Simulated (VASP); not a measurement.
A convergence study with VASP on TaC (rock salt): a few settings are varied, all else stays as given below, so the limit is that of these other settings. The cell's lengths are 1 % over those of the tabulated start and one atom is moved, so it is off equilibrium.

```
CELL_PARAMETERS angstrom
      0.00000     2.25230     2.25230
      2.25230     0.00000     2.25230
      2.25230     2.25230     0.00000
ATOMIC_POSITIONS crystal
  Ta 0.00000 0.00000 0.00000
  C  0.48655 0.51345 0.51345
```

All values below come from PBE GGA, VASP's PBE PAW potentials (set 64) (plane waves; VASP). The last row used: LREAL = Auto, 700 eV cut-off, 12×12×12 Γ-centred mesh, first-order Methfessel-Paxton smearing of 0.10 eV, potentials Ta_pv C.

Unless said otherwise, spin-orbit coupling is left out, though it shifts the bands of the heavy elements here.

| setting | E (eV/atom) | pressure (GPa) | plane waves |
|---|---|---|---|
| ENCUT = 400, LREAL = .FALSE., PREC = Normal | -11.0886 | -5.85 | 432 |
| ENCUT = 500, LREAL = .FALSE., PREC = Normal | -11.0856 | -4.87 | 604 |
| ENCUT = 600, LREAL = .FALSE., PREC = Normal | -11.0862 | -4.96 | 778 |
| ENCUT = 700, LREAL = .FALSE., PREC = Normal | -11.0874 | -4.99 | 982 |
| ENCUT = 400, LREAL = .FALSE., PREC = Accurate | -11.0883 | -5.87 | 432 |
| ENCUT = 500, LREAL = .FALSE., PREC = Accurate | -11.0856 | -4.87 | 604 |
| ENCUT = 600, LREAL = .FALSE., PREC = Accurate | -11.0862 | -4.96 | 778 |
| ENCUT = 700, LREAL = .FALSE., PREC = Accurate | -11.0874 | -4.99 | 982 |
| ENCUT = 400, LREAL = Auto, PREC = Normal | -11.0884 | -5.80 | 432 |
| ENCUT = 500, LREAL = Auto, PREC = Normal | [?] | [?] | 604 |
| ENCUT = 600, LREAL = Auto, PREC = Normal | -11.0864 | -4.98 | 778 |
| ENCUT = 700, LREAL = Auto, PREC = Normal | -11.0874 | -4.98 | 982 |
| ENCUT = 400, LREAL = Auto, PREC = Accurate | -11.0884 | -5.83 | 432 |
| ENCUT = 500, LREAL = Auto, PREC = Accurate | -11.0858 | -4.85 | 604 |
| ENCUT = 600, LREAL = Auto, PREC = Accurate | -11.0865 | -4.96 | 778 |
| ENCUT = 700, LREAL = Auto, PREC = Accurate | [?] | [?] | 982 |

What belongs in the gaps?

- ENCUT = 700, LREAL = Auto, PREC = Accurate, E (eV/atom): -11.0875
- ENCUT = 700, LREAL = Auto, PREC = Accurate, pressure (GPa): -4.94
- ENCUT = 500, LREAL = Auto, PREC = Normal, E (eV/atom): -11.0854
- ENCUT = 500, LREAL = Auto, PREC = Normal, pressure (GPa): -4.95

Left out are rungs that failed or repeat a setting and relaxations that didn't move; long series are thinned to 24 rows.

The compound is TaC in the rock salt structure. The cell was not relaxed at this level, it is distorted from the ideal structure. The electron count is odd and the run is not spin-polarised, which forces a metal.
